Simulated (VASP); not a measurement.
# Gap of AsN, level by level, part 3 of 6

How does the gap of AsN depend on the functional? The cell is invented: it takes the structure of a Materials Project entry for AsP (space group 160 there), with some of its atoms replaced by other elements, volume scaled by an estimate. It may not be a known or stable phase. LASPH is on for some levels and off for others; the table marks which.

VASP 6.6.1, plane waves and PAW; the level of theory is named at each step.

Still holding for the runs below: The k-mesh is coarse for a metal. Spin-orbit coupling is off here; it would split degenerate levels.

So far. Step 3 (Bands with PBE, k 5×5×5): There is no gap at this level. Step 4 (Bands with LDA, k 5×5×5): There is no gap at this level. The relaxed cell has a = 3.023, c = 11.110 Å (conventional setting).

## Step 5: Bands with PBEsol, k 5×5×5

This step: PBEsol; plane waves and PAW (As, N); invented cell (VASP 6.6.1).

PBEsol restores the gradient expansion of exchange and is tuned for the cells of solids.

The input, INCAR:

```
SYSTEM = AsN
PREC = Accurate
ENCUT = 520
EDIFF = 1E-06
NELM = 100
ISMEAR = 0
SIGMA = 0.02
LREAL = .FALSE.
ALGO = Normal
GGA = PS
NBANDS = 17
LORBIT = 11
LWAVE = .FALSE.
LCHARG = .FALSE.
KPAR = 4
```

The input, POSCAR:

```
AsN
1.0
    1.5114398648      0.8726303735      3.7032867518
   -1.5114398648      0.8726303735      3.7032867518
    0.0000000000     -1.7452607470      3.7032867518
As N
1 1
Direct
    0.2095845238      0.2095845238      0.2095845238
    0.7904154762      0.7904154762      0.7904154762
```

The input, KPOINTS:

```
Automatic mesh
0
Gamma
5 5 5
0 0 0
```

The input, KPOINTS_OPT:

```
Line mode
16
Line-mode
Reciprocal
  0.00000000   0.00000000   0.00000000 GAMMA
  0.50000000   0.00000000   0.00000000 L

  0.50000000   0.00000000   0.00000000 L
  0.50000000   0.20368311  -0.20368311 B1

  0.79631689   0.50000000   0.20368311 B
  0.50000000   0.50000000   0.50000000 Z

  0.50000000   0.50000000   0.50000000 Z
  0.00000000   0.00000000   0.00000000 GAMMA

  0.00000000   0.00000000   0.00000000 GAMMA
  0.35184155   0.00000000  -0.35184155 X

  0.64815845   0.35184155   0.00000000 Q
  0.50000000   0.50000000   0.00000000 F

  0.50000000   0.50000000   0.00000000 F
  0.64815845   0.64815845   0.20368311 P1

  0.64815845   0.64815845   0.20368311 P1
  0.50000000   0.50000000   0.50000000 Z

  0.50000000   0.00000000   0.00000000 L
  0.79631689   0.35184155   0.35184155 P
```

The projector-augmented-wave data sets are As and N (PBE family, release 64).

The run is started by

```console
$ mpirun -np 4 vasp_std
```

Log:

```text
[banner, memory and clock lines left out]
running    4 mpi-ranks, on    1 nodes
[...]
[... a notice as in an earlier step ...]

 LDA part: xc-table for (Slater+PW92), standard interpolation
 POSCAR, INCAR and KPOINTS ok, starting setup
[...]
entering main loop
       N       E                     dE             d eps       ncg     rms          rms(c)
DAV:   1     0.267649271388E+02    0.26765E+02   -0.45502E+03   646   0.514E+02
DAV:   2    -0.125104022982E+02   -0.39275E+02   -0.37206E+02   853   0.124E+02
DAV:   3    -0.139300485235E+02   -0.14196E+01   -0.14157E+01   781   0.210E+01
DAV:   4    -0.139344592295E+02   -0.44107E-02   -0.44105E-02   812   0.134E+00
[...]
DAV:  11    -0.125419328272E+02   -0.22089E-04   -0.61721E-05   737   0.452E-02    0.256E-02
DAV:  12    -0.125419341405E+02   -0.13133E-05   -0.38998E-06   787   0.934E-03    0.316E-03
DAV:  13    -0.125419341258E+02    0.14686E-07   -0.18690E-07   386   0.238E-03
   1 F= -.12541934E+02 E0= -.12541933E+02  d E =-.274852E-05
 Start KPOINTS_OPT (optional k-point list driver)
k-point batch [1-19\144]
       N       E                     dE             ncg
DAV:   1     0.338651726455E+03   -0.43725E+04      646
DAV:   2    -0.394057042743E+03   -0.73271E+03      892
DAV:   3    -0.421644307732E+03   -0.27587E+02      761
DAV:   4    -0.421719643938E+03   -0.75336E-01      884
DAV:   5    -0.421719813644E+03   -0.16971E-03      768
DAV:   6    -0.421719814222E+03   -0.57747E-06      730
[...]
k-point batch [134-144\144]
       N       E                     dE             ncg
DAV:   1     0.276265200098E+04   -0.47003E+04      374
DAV:   2     0.234359036288E+04   -0.41906E+03      497
DAV:   3     0.233050342846E+04   -0.13087E+02      464
DAV:   4     0.233046625316E+04   -0.37175E-01      456
DAV:   5     0.233046615924E+04   -0.93917E-04      425
DAV:   6     0.233046615890E+04   -0.34061E-06      357
```

It took 11 s on 4 MPI ranks of Intel Xeon Platinum 8488C (Sapphire Rapids), shared host; peak memory 0.67 GiB; 42 s of CPU time.

From OUTCAR (step 5):

```text
  Total       -0.6621017     -0.6621019     -0.1077213      0.0000000     -0.0000000      0.0000000
  in kB      -36.1972426    -36.1972560     -5.8891459      0.0000000     -0.0000000      0.0000000
  external PRESSURE =     -26.0945482 kB  Pullay stress =       0.0000000 kB

 POSITION                                       TOTAL-FORCE (eV/Angst)
 -----------------------------------------------------------------------------------
      0.00000      0.00000      2.32845         0.000000      0.000000     -0.153235
      0.00000      0.00000      8.78141         0.000000      0.000000      0.153235
 -----------------------------------------------------------------------------------
    total drift:                                0.000000      0.000010      0.000195

  FREE ENERGIE OF THE ION-ELECTRON SYSTEM (eV)
  ---------------------------------------------------
  free  energy   TOTEN  =       -12.5419341258 eV

  energy  without entropy=      -12.5419313773  energy(sigma->0) =      -12.54193275

[... 2 parts as in an earlier step ...]

[... 1 further part left out ...]
[key lines of the parts left out:]
E-fermi :   5.2802
```

The PAW data sets were made with PBE, which is usual practice but a small mismatch for other functionals. At this level the cell is under a tension of 2.6 GPa, so at these settings it is away from equilibrium.

Electronic bands along the path, in eV, zero at the Fermi level; # counts the bands kept in this run:

```
          point      #1     #2     #3     #4     #5    #6    #7
              Γ   -7.72  -3.15  -2.93  -2.93   1.73  4.90  4.90
0.47 of the way   -8.66  -5.05  -3.77  -2.21   1.82  4.14  5.23
              L  -11.86  -4.63  -4.59  -1.44  -0.23  3.33  5.00
0.47 of the way  -11.68  -6.66  -4.08  -1.87   0.84  4.01  4.61
             B1  -11.43  -7.55  -4.63  -2.34   1.96  4.17  5.96
      jump to B  -11.43  -7.55  -4.63  -2.34   1.96  4.17  5.96
0.47 of the way   -9.58  -6.47  -4.84  -0.41   2.95  3.53  5.50
              Z   -9.91  -2.92  -2.92  -0.32   1.51  4.47  4.47
0.47 of the way   -9.10  -2.92  -2.92  -1.43   1.61  4.66  4.66
              Γ   -7.72  -3.15  -2.93  -2.93   1.73  4.90  4.90
0.53 of the way   -9.64  -5.37  -4.55  -2.16   1.88  3.91  4.48
              X  -11.52  -7.68  -4.06  -2.82   1.90  4.05  5.98
      jump to Q  -11.52  -7.68  -4.06  -2.82   1.90  4.05  5.98
0.47 of the way  -11.44  -6.68  -4.56  -3.32   2.27  4.94  5.42
              F  -11.51  -5.48  -4.80  -3.58   1.32  5.05  6.01
0.47 of the way  -11.49  -5.62  -4.78  -3.32   1.28  5.03  5.94
             P1  -11.41  -5.88  -4.70  -2.61   1.14  4.94  5.71
0.47 of the way   -9.54  -6.37  -3.88  -0.37   1.89  4.50  5.33
              Z   -9.91  -2.92  -2.92  -0.32   1.51  4.47  4.47
      jump to L  -11.86  -4.63  -4.59  -1.44  -0.23  3.33  5.00
0.47 of the way  -11.75  -5.12  -4.62  -1.82   0.28  3.91  5.20
              P  -11.41  -5.88  -4.70  -2.61   1.14  4.94  5.71
```

Of the projections kept (As, N), the largest for each band there, as a share of the weight inside these atoms' spheres; weight between the spheres isn't counted:

| point | #1 | #2 | #3 | #4 | #5 | #6 | #7 |
| --- | --- | --- | --- | --- | --- | --- | --- |
| Γ | As 0.54 | N 0.82 | N 0.79 | N 0.79 | As 0.69 | As 0.89 | As 0.89 |
| L | As 0.75 | N 0.60 | N 0.66 | As 0.54 | N 0.57 | As 0.74 | As 0.70 |
| B1 | As 0.80 | N 0.51 | N 0.64 | As 0.52 | N 0.55 | N 0.55 | N 0.57 |
| B | As 0.80 | N 0.51 | N 0.64 | As 0.52 | N 0.55 | N 0.55 | N 0.57 |
| Z | As 0.57 | N 0.79 | N 0.79 | N 0.72 | N 0.51 | As 0.90 | As 0.90 |
| Γ | As 0.54 | N 0.82 | N 0.79 | N 0.79 | As 0.69 | As 0.89 | As 0.89 |

The electronic bands as a text plot (rows in eV, shown from -8.0 to 4.3 only; labels by their first letter):

```
    4.1 | *****    *******    *        * **   **         * *   *
    3.6 |      ****       ** *          *  ***            *  **
    3.1 |                 ***
    2.5 | **            **             ***      *
    2.0 |*  *          *     *        *   *    * *       ***
    1.5 |    *       **       ********     ** *   *** ***   *
    1.0 |           *                        *       *          *
    0.5 |     *    *                                           *
    0.0 |      ****        ****                          ******
   -0.5 |                 *    **                       *
   -1.1 |                *       *                     *
   -1.6 |     ******    *         *                          **
   -2.1 |    *      *  *           *      ****        *        *
   -2.6 | ***        **                ***    **     *          *
   -3.1 |***                  **********        **         **
   -3.6 | * *        *       **       *      *    ***    ***
   -4.1 |  * **   *** *     *          *** ** ***      **
   -4.7 |   *  ***         * *          ***      ******      ****
   -5.2 |    **   *    *  *               *               *   **
   -5.7 |               *   *              *      ****          *
   -6.2 |          *     * *                          *  *
   -6.7 |                 *                 *    *     **
   -7.2 |           *  **                    *  *
   -7.7 |***         **             ****      **
         Γ       L    B|B      Z     Γ        X|Q  F P      Z|L P
```

There is no gap at this level.

## Step 6: Bands with r2SCAN, k 5×5×5

This step: r2SCAN; plane waves and PAW (As, N); invented cell (VASP 6.6.1).

r2SCAN adds the kinetic-energy density, costs more than a GGA and is run with LASPH.

INCAR, as its differences from that of step 5:

```diff
@@ -9,3 +9,4 @@
 ALGO = Normal
-GGA = PS
+METAGGA = R2SCAN
+LASPH = .TRUE.
 NBANDS = 17
```

POSCAR is that of step 5.

KPOINTS is that of step 5.

KPOINTS_OPT is that of step 5.

The run is started by

```console
$ mpirun -np 4 vasp_std
```

Log:

```text
[banner, memory and clock lines left out]
running    4 mpi-ranks, on    1 nodes
[...]
[... a notice as in an earlier step ...]

 LDA part: xc-table for (None), standard interpolation
 POSCAR, INCAR and KPOINTS ok, starting setup
[...]
entering main loop
       N       E                     dE             d eps       ncg     rms          rms(c)
DAV:   1     0.154041120436E+02    0.15404E+02   -0.46987E+03   646   0.531E+02
DAV:   2    -0.252449995213E+02   -0.40649E+02   -0.38510E+02   861   0.128E+02
DAV:   3    -0.267127611834E+02   -0.14678E+01   -0.14637E+01   765   0.217E+01
DAV:   4    -0.267173705174E+02   -0.46093E-02   -0.46091E-02   827   0.140E+00
[...]
DAV:  11    -0.226025464399E+02   -0.15435E-04   -0.37910E-05   776   0.373E-02    0.140E-02
DAV:  12    -0.226025500381E+02   -0.35982E-05   -0.47323E-06   814   0.147E-02    0.254E-03
DAV:  13    -0.226025499838E+02    0.54291E-07   -0.25248E-07   386   0.263E-03
   1 F= -.22602550E+02 E0= -.22602550E+02  d E =-.441510E-33
 Start KPOINTS_OPT (optional k-point list driver)
k-point batch [1-19\144]
       N       E                     dE             ncg
DAV:   1     0.291548419934E+03   -0.44196E+04      646
DAV:   2    -0.477330661378E+03   -0.76888E+03      892
DAV:   3    -0.505688801221E+03   -0.28358E+02      778
DAV:   4    -0.505766957382E+03   -0.78156E-01      852
DAV:   5    -0.505767150341E+03   -0.19296E-03      798
DAV:   6    -0.505767151079E+03   -0.73882E-06      739
[...]
k-point batch [134-144\144]
       N       E                     dE             ncg
DAV:   1     0.273269300620E+04   -0.47302E+04      374
DAV:   2     0.229384952593E+04   -0.43884E+03      497
DAV:   3     0.228042538994E+04   -0.13424E+02      464
DAV:   4     0.228038672426E+04   -0.38666E-01      456
DAV:   5     0.228038662095E+04   -0.10330E-03      434
DAV:   6     0.228038662054E+04   -0.41093E-06      381
```

Run time: 41 s. Hardware: 4 MPI ranks; peak memory 0.68 GiB; 2.6 min of CPU time.

Parts of OUTCAR (step 6):

```text
  Total       -0.8326044     -0.8326048      0.0891929      0.0000000      0.0000000      0.0000000
  in kB      -45.5186651    -45.5186819      4.8761979      0.0000000      0.0000000      0.0000000
  external PRESSURE =     -28.7203831 kB  Pullay stress =       0.0000000 kB

 POSITION                                       TOTAL-FORCE (eV/Angst)
 -----------------------------------------------------------------------------------
      0.00000      0.00000      2.32845         0.000000     -0.000000     -0.513994
      0.00000      0.00000      8.78141         0.000000      0.000000      0.513994
 -----------------------------------------------------------------------------------
    total drift:                               -0.000000      0.000010      0.000225

  FREE ENERGIE OF THE ION-ELECTRON SYSTEM (eV)
  ---------------------------------------------------
  free  energy   TOTEN  =       -22.6025499838 eV

  energy  without entropy=      -22.6025499838  energy(sigma->0) =      -22.60254998

[... 2 parts as in an earlier step ...]

[... 1 further part left out ...]
[key lines of the parts left out:]
E-fermi :   5.2955
```

At this level the cell is under a tension of 2.9 GPa, so at these settings it is away from equilibrium. The electron count would fill whole bands, but the bands touch or overlap. That can be a semimetal, a small gap that the functional closes or, with several bands partly filled, an ordinary metal.

Electronic bands along the path, in eV, zero at the Fermi level; # counts the bands kept in this run:

```csv
point,#1,#2,#3,#4,#5,#6,#7
Γ,-8.25,-3.28,-3.17,-3.17,2.03,5.13,5.13
0.47 of the way,-9.19,-5.35,-4.04,-2.36,2.07,4.49,5.48
L,-12.33,-4.98,-4.89,-1.61,-0.05,3.71,5.25
0.47 of the way,-12.14,-6.95,-4.41,-2.09,1.05,4.29,5.03
B1,-11.89,-7.84,-4.92,-2.59,2.19,4.45,6.45
jump to B,-11.89,-7.84,-4.92,-2.59,2.19,4.45,6.45
0.47 of the way,-10.11,-6.74,-5.11,-0.57,3.22,3.83,5.85
Z,-10.42,-3.15,-3.15,-0.24,1.58,4.68,4.68
0.47 of the way,-9.61,-3.16,-3.16,-1.50,1.83,4.88,4.88
Γ,-8.25,-3.28,-3.17,-3.17,2.03,5.13,5.13
0.53 of the way,-10.16,-5.64,-4.87,-2.34,2.11,4.21,4.86
X,-11.97,-7.98,-4.36,-3.04,2.13,4.33,6.46
jump to Q,-11.97,-7.98,-4.36,-3.04,2.13,4.33,6.46
0.47 of the way,-11.90,-6.99,-4.86,-3.52,2.51,5.22,5.86
F,-11.97,-5.80,-5.10,-3.79,1.58,5.46,6.30
0.47 of the way,-11.96,-5.93,-5.08,-3.52,1.54,5.43,6.22
P1,-11.88,-6.19,-5.00,-2.80,1.37,5.35,5.99
0.47 of the way,-10.06,-6.63,-4.15,-0.50,2.13,4.86,5.59
Z,-10.42,-3.15,-3.15,-0.24,1.58,4.68,4.68
jump to L,-12.33,-4.98,-4.89,-1.61,-0.05,3.71,5.25
0.47 of the way,-12.22,-5.45,-4.93,-1.99,0.46,4.29,5.46
P,-11.88,-6.19,-5.00,-2.80,1.37,5.35,5.99
```

Of the projections kept (As, N), the largest for each band there, as a share of the weight inside these atoms' spheres; weight between the spheres isn't counted:

```
point       #1      #2      #3       #4       #5       #6       #7
    Γ  As 0.55  N 0.81  N 0.78   N 0.78  As 0.70  As 0.89  As 0.89
    L  As 0.76  N 0.60  N 0.66  As 0.53   N 0.54  As 0.74  As 0.71
   B1  As 0.80  N 0.51  N 0.64  As 0.53   N 0.53   N 0.53   N 0.56
    B  As 0.80  N 0.51  N 0.64  As 0.53   N 0.53   N 0.53   N 0.56
    Z  As 0.59  N 0.79  N 0.79   N 0.74  As 0.54  As 0.90  As 0.90
    Γ  As 0.55  N 0.81  N 0.78   N 0.78  As 0.70  As 0.89  As 0.89
```

The electronic bands as a text plot (rows in eV, shown from -8.0 to 4.7 only; labels by their first letter):

```
    4.4 | *****    *******    **       * **    *         * **  *
    3.9 |      ****       *  *          *  ****           *  **
    3.4 |                 ***
    2.8 | **            **  *          ***      *
    2.3 |*  *          *     *        *   *    * *       **
    1.8 |    *       **       ********     *  *   *** ***  **
    1.2 |           *                       **       *          *
    0.7 |     *    *                                           *
    0.2 |      ****          **                           ** **
   -0.3 |                  **  **                        *  *
   -0.9 |                 *      *                      *
   -1.4 |      ***       *        *                    *     *
   -1.9 |    **   **    *                             *       *
   -2.5 |   *       *  *           *    ******                 **
   -3.0 |***         **        *********      **     *      *
   -3.5 |***                 **      ***        *** *     ***
   -4.0 | * **       *      *         ***   ***    *     * *
   -4.6 |  *  *** *** *    *             * *   **      **
   -5.1 |   *  ***     *     *          ***      ******   *  ****
   -5.6 |    **   *     * *               *        *           *
   -6.2 |          *     *  *              *      * **   *      *
   -6.7 |                ***                          * *
   -7.2 |           *   *                   *    *     *
   -7.7 |            ***                     ****
         Γ       L    B|B      Z     Γ        X|Q  F P      Z|L P
```

There is no gap at this level; the bands overlap by 0.13 eV. Semilocal levels underestimate gaps, so a small one may be lost here.

(Continued in part 4 of 6.)

[Lines on the potential files, build, host, timing and source positions are cut from VASP's logs without a mark.]

[Logs are printed without paths, hosts, clocks, repeated set-up lines and the standing remarks that a program may print on its own settings, such as how far it seeks lower states.]

[Hosts, paths, dates, database ids (printed as entryN), source tags and the programs' standing remarks are cut or masked in the printed files.]

[A measured line is paired with the nearest computed mode of its activity, which favours agreement.]

[In band tables of VASP the shares of atoms and orbitals are scaled to a sum of 1 inside the atoms' spheres.]
